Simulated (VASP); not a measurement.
## A VASP 6.6.1 single-point calculation on HfPbO3

INCAR

```
PREC = Accurate
NBANDS = 29
LREAL = .FALSE.
GGA = PE
NSW = 0
NELM = 120
EDIFF = 1E-7
SIGMA = 0.02
LCHARG = .FALSE.
ISIF = 2
LASPH = .TRUE.
ISMEAR = -1
MAXMIX = 40
ENCUT = 520
IBRION = -1
LWAVE = .FALSE.
```

KPOINTS

```
KPOINTS created by Atomic Simulation Environment
0
Gamma
6 6 6
0 0 0
```

POSCAR

```
Pb Hf O
 1.0000000000000000
     4.1319958750674326    0.0000000000000000    0.0000000000000000
     0.0000000000000000    4.1319958750674326    0.0000000000000000
     0.0000000000000000    0.0000000000000000    4.1319958750674326
 Pb  Hf  O
   1   1   3
Cartesian
  0.0000000000000000 -0.0000000000000000  0.0000000000000000
  2.0659979375337159  2.0659979375337159  2.0659979375337159
  2.0659979375337159  2.0659979375337159  0.0000000000000000
  2.0659979375337159  0.0000000000000000  2.0659979375337159
  0.0000000000000000  2.0659979375337159  2.0659979375337159
```

The recommended PBE PAW datasets give the neutral cell 42 valence electrons.

Command

```
mpirun -np 1 vasp_std
```

OSZICAR

```
N       E                     dE             d eps       ncg     rms          rms(c)
DAV:   1     0.437031332646E+03    0.43703E+03   -0.21861E+04  1160   0.161E+03
DAV:   2     0.265097996878E+01   -0.43438E+03   -0.40927E+03  1265   0.451E+02
DAV:   3    -0.469894282102E+02   -0.49640E+02   -0.48522E+02  1410   0.151E+02
DAV:   4    -0.490669817815E+02   -0.20776E+01   -0.20657E+01  1418   0.308E+01
DAV:   5    -0.491290057824E+02   -0.62024E-01   -0.61994E-01  1493   0.551E+00    0.637E+01
DAV:   6    -0.413007798800E+02    0.78282E+01   -0.36221E+01  1454   0.365E+01    0.523E+01
DAV:   7    -0.411391166312E+02    0.16166E+00   -0.26036E+00  1332   0.940E+00    0.332E+01
DAV:   8    -0.410968272773E+02    0.42289E-01   -0.33092E-01  1540   0.604E+00    0.918E+00
DAV:   9    -0.410793809018E+02    0.17446E-01   -0.87595E-02  1495   0.203E+00    0.192E+00
DAV:  10    -0.410794488376E+02   -0.67936E-04   -0.29267E-03  1622   0.758E-01    0.759E-01
DAV:  11    -0.410796549886E+02   -0.20615E-03   -0.75742E-04  1653   0.303E-01    0.617E-02
DAV:  12    -0.410796558766E+02   -0.88798E-06   -0.92610E-05  1625   0.136E-01    0.275E-02
DAV:  13    -0.410796569295E+02   -0.10529E-05   -0.75036E-06  1661   0.320E-02    0.448E-03
DAV:  14    -0.410796570714E+02   -0.14190E-06   -0.90647E-07  1433   0.713E-03    0.682E-03
DAV:  15    -0.410796569426E+02    0.12882E-06   -0.17401E-07  1048   0.321E-03    0.169E-03
DAV:  16    -0.410796569807E+02   -0.38111E-07   -0.28282E-08   810   0.134E-03
   1 F= -.41079657E+02 E0= -.41079657E+02  d E =-.182127E-10
```

From OUTCAR

```
k-points           NKPTS =     20   k-points in BZ     NKDIM =     20   number of bands    NBANDS=     29

   NELECT =      42.0000    total number of electrons

   dimension x,y,z NGX =    32 NGY =   32 NGZ =   32
   dimension x,y,z NGXF=    64 NGYF=   64 NGZF=   64

  energy-cutoff  :      520.00
  volume of cell :       70.55
      direct lattice vectors                 reciprocal lattice vectors
     4.131995875  0.000000000  0.000000000     0.242013794  0.000000000  0.000000000
     0.000000000  4.131995875  0.000000000     0.000000000  0.242013794  0.000000000
     0.000000000  0.000000000  4.131995875     0.000000000  0.000000000  0.242013794

 k-points in reciprocal lattice and weights: KPOINTS created by Atomic Simulation Env
   0.00000000  0.00000000  0.00000000       0.005
   0.16666667  0.00000000  0.00000000       0.028
   0.33333333  0.00000000  0.00000000       0.028
   0.50000000  0.00000000  0.00000000       0.014
   0.16666667  0.16666667  0.00000000       0.056
   0.33333333  0.16666667  0.00000000       0.111
   0.50000000  0.16666667  0.00000000       0.056
   0.33333333  0.33333333  0.00000000       0.056
   ...

 E-fermi :   4.5958

 k-point     1 :       0.0000    0.0000    0.0000
  band No.  band energies     occupation
      1     -24.5306      2.00000
      2     -24.5306      2.00000
      3     -24.5306      2.00000
      4     -12.9712      2.00000
      5     -12.2769      2.00000
      6     -12.2769      2.00000
      7     -11.5385      2.00000
      8     -11.5385      2.00000
      9     -11.5385      2.00000
     10     -11.3901      2.00000
     11     -11.3901      2.00000
     12      -1.9992      2.00000
     13       1.4616      2.00000
     14       1.4616      2.00000
     15       1.4616      2.00000
     16       3.1558      2.00000
     17       3.1558      2.00000
     18       3.1558      2.00000
     19       3.6926      2.00000
     20       3.6926      2.00000
     21       3.6926      2.00000
     22       8.4169      0.00000
     23       8.4169      0.00000
     24       8.4169      0.00000
     25      10.7478      0.00000
     26      10.7478      0.00000
     27      10.7478      0.00000
     28      12.6706      0.00000
     29      12.6706      0.00000

 k-point     2 :       0.1667    0.0000    0.0000
  band No.  band energies     occupation
      1     -24.5682      2.00000
      2     -24.5295      2.00000
      3     -24.5295      2.00000
      4     -12.8527      2.00000
      5     -12.2381      2.00000
      6     -12.1596      2.00000
      7     -11.5438      2.00000
      8     -11.5438      2.00000
      9     -11.5380      2.00000
     10     -11.4313      2.00000
     11     -11.3653      2.00000
     12      -2.2501      2.00000
     13       1.5105      2.00000
     14       1.5105      2.00000
     15       1.5470      2.00000
     16       2.9643      2.00000
     17       2.9643      2.00000
     18       3.0936      2.00000
     19       3.1594      2.00000
     20       3.6445      2.00000
     21       3.6445      2.00000
     22       8.4303      0.00000
     23       8.9135      0.00000
     24       8.9135      0.00000
     25       9.4324      0.00000
     26      10.6605      0.00000
     27      10.6605      0.00000
     28      12.7773      0.00000
     29      13.6086      0.00000

 ...

  Total        1.1224048      1.1224048      1.1224048     -0.0000000      0.0000000     -0.0000000
  in kB       25.4906238     25.4906238     25.4906238     -0.0000000      0.0000000     -0.0000000
  external PRESSURE =      25.4906238 kB  Pullay stress =       0.0000000 kB

 POSITION                                       TOTAL-FORCE (eV/Angst)
 -----------------------------------------------------------------------------------
      0.00000      0.00000      0.00000         0.000000      0.000000      0.000000
      2.06600      2.06600      2.06600         0.000000      0.000000      0.000000
      2.06600      2.06600      0.00000         0.000000      0.000000      0.000000
      2.06600      0.00000      2.06600         0.000000      0.000000      0.000000
      0.00000      2.06600      2.06600         0.000000      0.000000      0.000000
 -----------------------------------------------------------------------------------
    total drift:                                0.000000     -0.000000     -0.000000

  FREE ENERGIE OF THE ION-ELECTRON SYSTEM (eV)
  ---------------------------------------------------
  free  energy   TOTEN  =       -41.0796569807 eV

  energy  without entropy=      -41.0796569807  energy(sigma->0) =      -41.07965698
```

It converged. Results: gap between bands v and c on the k mesh 2.46 eV; least direct gap on the k mesh 2.48 eV; pressure 2.5 GPa. Band v is the last that the valence electrons fill when counted band by band, and c is the next.

On sound settings PBE gives a gap of 2.46 eV on its mesh and a pressure of 2.5 GPa for the intended cell.

The run took about 31 s on one core of a shared host (Intel Xeon Platinum 8488C) and held 0.18 GiB at most.
